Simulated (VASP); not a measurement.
# Zn3Sb2 (P1) in VASP: further runs, part 2 of 2

VASP 6.6.1.

## 3. Single point, revPBE

Contents of INCAR:

```
SYSTEM = Zn3Sb2
PREC = Accurate
ENCUT = 520
EDIFF = 1E-6
ISMEAR = -1
SIGMA = 0.1
LREAL = .False.
LASPH = .True.
NELM = 80
ALGO = Fast
ISIF = 2
LWAVE = .False.
LCHARG = .True.
GGA = RE
LELF = .True.
LVHAR = .True.
NBANDS = 31
```

Contents of KPOINTS:

```
Automatic mesh
0
Gamma
  5 5 3
  0 0 0.5
```

Contents of POSCAR:

```
Zn3Sb2
1.0
    4.5805928000     -0.0007721800      0.0002670600
   -2.2909645500      3.9673555900      0.0004581100
    0.0004221000      0.0010802500      7.2417206000
Zn Sb
3 2
Direct
    0.3584000000      0.7057320000      0.6393130000
    0.6747370000      0.3319170000      0.3849940000
    0.9949570000      0.0121130000      0.0168440000
    0.2987780000      0.6621980000      0.2238450000
    0.6649420000      0.3496100000      0.7654330000
```

Potentials or basis: VASP PAW PBE potentials, release 64 (Zn, Sb).

Run with:

```
$ cat potpaw_PBE.64/Zn/POTCAR potpaw_PBE.64/Sb/POTCAR > POTCAR
$ mpirun -np 1 vasp_std > vasp.out
```

OUTCAR:

```text
SYSTEM = Zn3Sb2
   PREC = Accurate
   ENCUT = 520
   EDIFF = 1E-6
   ISMEAR = -1
   LREAL = .False.
   LASPH = .True.
   NELM = 80
   ISIF = 2
   GGA = RE

 ion  position               nearest neighbor table
   1  0.358  0.706  0.639-   5 2.71   5 2.79   5 2.90   4 3.02
   2  0.675  0.332  0.385-   4 2.74   5 2.76   4 2.91   4 3.04
   3  0.995  0.012  0.017-   4 2.98   4 3.00   4 3.14   5 3.20   5 3.21   5 3.22
   4  0.299  0.662  0.224-   2 2.74   2 2.91   3 2.98   3 3.00   1 3.02   2 3.04   3 3.14
   5  0.665  0.350  0.765-   1 2.71   2 2.76   1 2.79   1 2.90   3 3.20   3 3.21   3 3.22

  LATTYP: Found a triclinic cell.
 ALAT       =     4.5799762005
 B/A-ratio  =     2.3455112891
 C/A-ratio  =     1.0002918875
 COS(alpha) =     0.0000200583
 COS(beta)  =     0.5000113287
 COS(gamma) =     0.6396658306

  Lattice vectors:

 A1 = (  -2.2896282500,  -3.9665834100,  -0.0007251700)
 A2 = (  -6.8706431500,  -3.9668914800,  -7.2427128300)
 A3 = (   2.2909645500,  -3.9673555900,  -0.0004581100)

Analysis of symmetry for initial positions (statically):
=====================================================================
 Subroutine PRICEL returns:
 Original cell was already a primitive cell.

 Routine SETGRP: Setting up the symmetry group for a
 triclinic supercell.

 Subroutine GETGRP returns: Found  1 space group operations
 (whereof  1 operations were pure point group operations)
 out of a pool of  2 trial point group operations.

The static configuration has the point symmetry C_1 .

Analysis of symmetry for dynamics (positions and initial velocities):
=====================================================================
 Subroutine PRICEL returns:
 Original cell was already a primitive cell.

 Routine SETGRP: Setting up the symmetry group for a
 triclinic supercell.

 Subroutine GETGRP returns: Found  1 space group operations
 (whereof  1 operations were pure point group operations)
 out of a pool of  2 trial point group operations.

The dynamic configuration has the point symmetry C_1 .

 Subroutine INISYM returns: Found  1 space group operations
 (whereof  1 operations are pure point group operations),
 and found     1 'primitive' translations

----------------------------------------------------------------------------------------

                                     Primitive cell

  volume of cell :     131.5898

  direct lattice vectors                    reciprocal lattice vectors
     4.580592800 -0.000772180  0.000267060     0.218333610  0.126077576 -0.000031533
    -2.290964550  3.967355590  0.000458110     0.000042497  0.252081608 -0.000037606
     0.000422100  0.001080250  7.241720600    -0.000008054 -0.000020596  0.138088733

  length of vectors
     4.580592873  4.581313038  7.241720693     0.252121244  0.252081614  0.138088735

  position of ions in fractional coordinates (direct lattice)
     0.358400000  0.705732000  0.639313000
     0.674737000  0.331917000  0.384994000
     0.994957000  0.012113000  0.016844000
     0.298778000  0.662198000  0.223845000
     0.664942000  0.349610000  0.765433000

  ion indices of the primitive-cell ions
   primitive index   ion index
                 1           1
[... 32 lines left out ...]
            Coordinates               Weight
 -0.000000  0.000000  0.166667      2.000000
  0.200000 -0.000000  0.166667      2.000000
  0.400000 -0.000000  0.166667      2.000000
 -0.400000  0.000000  0.166667      2.000000
 -0.200000  0.000000  0.166667      2.000000
  0.000000  0.200000  0.166667      2.000000
[... 16 lines left out ...]
  0.400000 -0.200000  0.166667      2.000000
 -0.400000 -0.200000  0.166667      2.000000
 [... further k-points ...]
   k-points           NKPTS =     38   k-points in BZ     NKDIM =     38   number of bands    NBANDS=     31
   number of dos      NEDOS =    301   number of ions     NIONS =      5
   total plane-waves  NPLWV =  69984
   dimension x,y,z NGX =    36 NGY =   36 NGZ =   54
   dimension x,y,z NGXF=    72 NGYF=   72 NGZF=  108
   ions per type =               3   2
   NGX,Y,Z   is equivalent  to a cutoff of  13.07, 13.06, 12.40 a.u.
   NGXF,Y,Z  is equivalent  to a cutoff of  26.13, 26.13, 24.79 a.u.
 SYSTEM =  Zn3Sb2
   PREC   = accura    normal or accurate (medium, high low for compatibility)
   ISTART =      0    job   : 0-new  1-cont  2-samecut
   ICHARG =      2    charge: 1-file 2-atom 10-const
   ISPIN  =      1    spin polarized calculation?
   LNONCOLLINEAR =      F non collinear calculations
   LSORBIT =      F    spin-orbit coupling
   LASPH  =      T    aspherical Exc in radial PAW
   ENCUT  =  520.0 eV  38.22 Ry    6.18 a.u.   8.52  8.52 13.46*2*pi/ulx,y,z
   NELM   =     80;   NELMIN=  2; NELMDL= -5     # of ELM steps
   EDIFF  = 0.1E-05   stopping-criterion for ELM
   LREAL  =      F    real-space projection
   EDIFFG = 0.1E-04   stopping-criterion for IOM
   NSW    =      0    number of steps for IOM
   IBRION =     -1    ionic relax: 0-MD 1-quasi-New 2-CG
   NFREE  =      0    steps in history (QN), initial steepest desc. (CG)
   ISIF   =      2    stress and relaxation
   ISYM   =      2    0-nonsym 1-usesym 2-fastsym
   POTIM  = 0.5000    time-step for ionic-motion
   TEBEG  =    0.0;   TEEND  =   0.0 temperature during run
   PSTRESS=    0.0 pullay stress
   NELECT =      46.0000    total number of electrons
   NUPDOWN=      -1.0000    fix difference up-down
   EMIN   =  10.00;   EMAX   =-10.00  energy-range for DOS
   EFERMI =   0.00;   METHOD = LEGACY
   ISMEAR =    -1;   SIGMA  =   0.10  broadening in eV -4-tet -1-fermi 0-gaus
   EFERMI_NEDOS =   21; number of points for ismear=-14 and -15
   IALGO  =     68    algorithm
   IMIX   =      4    mixing-type and parameters
     AMIX     =   0.40;   BMIX     =  1.00
     AMIX_MAG =   1.60;   BMIX_MAG =  1.00
  volume/ion in A,a.u.               =      26.32       177.60
  Fermi-wavevector in a.u.,A,eV,Ry     =   1.153241  2.179309 18.095265  1.329964
  Thomas-Fermi vector in A             =   2.289886
   LORBIT       =      0    0 simple, 1 ext, 2 COOP (PROOUT), +10 PAW based schemes
   GGA     = RE    functional components
   LHFCALC =     F    Hartree Fock is set to
   AEXX    =    0.0000 exact exchange contribution
   IVDW    =     0    specifies the selected vdW correction
   LEPSILON=     F    determine dielectric tensor
   LRPA    =     F    only Hartree local field effects (RPA)
 non-spin polarized calculation
 RMM-DIIS sequential band-by-band and
  energy-cutoff  :      520.00
  volume of cell :      131.59
 maximum number of plane-waves:      3590
 NGX is ok and might be reduce to    36
   NGX = 17   NGY = 17   NGZ = 27

 number of electron      46.0000017 magnetization

 Free energy of the ion-electron system (eV)
  ---------------------------------------------------
  ext. energy  EPLUGINS =         0.00000000
  ---------------------------------------------------
  free energy    TOTEN  =        -9.60567885 eV

  energy without entropy =       -9.52896288  energy(sigma->0) =       -9.56732087

 E-fermi :   3.3278     XC(G=0):  -9.2592

 val. band max:        3.3057420190   @ k =   0.4000  -0.0000   0.1667
 cond. band min:       3.3812198283   @ k =  -0.0000  -0.4000   0.1667
 fundamental gap:      0.0754778092
 Fermi energy:         3.3277655610

 k-point     1 :      -0.0000    0.0000    0.1667
  band No.  band energies     occupation
      1      -6.9631      2.00000
      2      -5.9204      2.00000
      3      -3.7835      2.00000
      4      -3.7751      2.00000
      5      -3.7503      2.00000
      6      -3.7303      2.00000
[... 805 lines left out ...]
     30       9.4031      0.00000
     31       9.7791      0.00000

 [... further k-points ...]

------------------------ aborting loop because EDIFF is reached ----------------------------------------

  FORCE on cell =-STRESS in cart. coord.  units (eV):
  Direction    XX          YY          ZZ          XY          YZ          ZX
  --------------------------------------------------------------------------------------
  -------------------------------------------------------------------------------------
  Total       -3.0860947     -2.4949927     -1.1577535      0.1018401      0.2114946     -0.3739876
  in kB      -37.5748746    -30.3778872    -14.0962755      1.2399590      2.5750614     -4.5535013
  external PRESSURE =     -27.3496791 kB  Pullay stress =       0.0000000 kB

 VOLUME and BASIS-vectors are now :
 -----------------------------------------------------------------------------
  energy-cutoff  :      520.00
  volume of cell :      131.59
      direct lattice vectors                 reciprocal lattice vectors
     4.580592800 -0.000772180  0.000267060     0.218333610  0.126077576 -0.000031533
    -2.290964550  3.967355590  0.000458110     0.000042497  0.252081608 -0.000037606
     0.000422100  0.001080250  7.241720600    -0.000008054 -0.000020596  0.138088733

 POSITION                                       TOTAL-FORCE (eV/Angst)
 -----------------------------------------------------------------------------------
      0.02515      2.80030      4.63015        -0.138446     -0.277734     -0.232387
      2.33045      1.31673      2.78835        -0.185253     -0.040536     -0.036406
      4.52975      0.04731      0.12225         0.052040      0.006840      0.117801
     -0.14840      2.62719      1.62141         0.133202      0.082612     -0.079518
      2.24521      1.38734      5.54339         0.138457      0.228819      0.230510
 -----------------------------------------------------------------------------------
    total drift:                                0.003105      0.002383      0.002517

  FREE ENERGIE OF THE ION-ELECTRON SYSTEM (eV)
  ---------------------------------------------------
  free  energy   TOTEN  =        -9.6056788525 eV

  energy  without entropy=       -9.5289628844  energy(sigma->0) =       -9.56732087
```

OSZICAR:

```text
N       E                     dE             d eps       ncg     rms          rms(c)
DAV:   1     0.262570143965E+03    0.26257E+03   -0.20468E+04  2356   0.166E+03
DAV:   2     0.829075246640E+01   -0.25428E+03   -0.24666E+03  2447   0.347E+02
DAV:   3    -0.967287254048E+01   -0.17964E+02   -0.17710E+02  2825   0.961E+01
DAV:   4    -0.100180957024E+02   -0.34522E+00   -0.34478E+00  2538   0.132E+01
DAV:   5    -0.100228937958E+02   -0.47981E-02   -0.47980E-02  3108   0.141E+00    0.458E+00
RMM:   6    -0.962561655562E+01    0.39728E+00   -0.14577E+00  2401   0.915E+00    0.358E+00
RMM:   7    -0.960369689696E+01    0.21920E-01   -0.15620E-01  2710   0.331E+00    0.151E+00
RMM:   8    -0.960514550714E+01   -0.14486E-02   -0.33460E-02  2758   0.103E+00    0.445E-01
RMM:   9    -0.960555947239E+01   -0.41397E-03   -0.62609E-03  2515   0.668E-01    0.148E-01
RMM:  10    -0.960556016521E+01   -0.69282E-06   -0.12452E-03  2723   0.279E-01    0.378E-02
RMM:  11    -0.960564723905E+01   -0.87074E-04   -0.24541E-04  2670   0.114E-01    0.232E-02
RMM:  12    -0.960567326049E+01   -0.26021E-04   -0.89771E-05  2677   0.612E-02    0.376E-03
RMM:  13    -0.960567684606E+01   -0.35856E-05   -0.21992E-05  2749   0.305E-02    0.412E-03
RMM:  14    -0.960567857272E+01   -0.17267E-05   -0.49097E-06  2249   0.159E-02    0.162E-03
RMM:  15    -0.960567885255E+01   -0.27983E-06   -0.24733E-06  1915   0.116E-02
   1 F= -.96056789E+01 E0= -.95673209E+01  d E =-.767160E-01
```

It took 2.7 min on 1 thread of Intel Xeon 6975P-C (Granite Rapids), shared host; peak memory 0.31 GiB.

Results:

```yaml
Free_energy: -9.6057 eV
Pressure: -2.7 GPa
Largest_force: 0.388 eV/Å
Band_gap_on_the_k_mesh: none (metal or under the smearing width)
```

Forces on the atoms (eV/Å):
```
Zn  -0.138 -0.278 -0.232
Zn  -0.185 -0.041 -0.036
Zn   0.052  0.007  0.118
Sb   0.133  0.083 -0.080
Sb   0.138  0.229  0.231
```

Stress tensor (GPa, compression positive):
```
-3.76  0.12 -0.46
 0.12 -3.04  0.26
-0.46  0.26 -1.41
```

Caveat: the PAW data sets were made with another functional, which shifts forces and pressure a little. The run has no spin-orbit coupling, so splittings on Sb are missing.
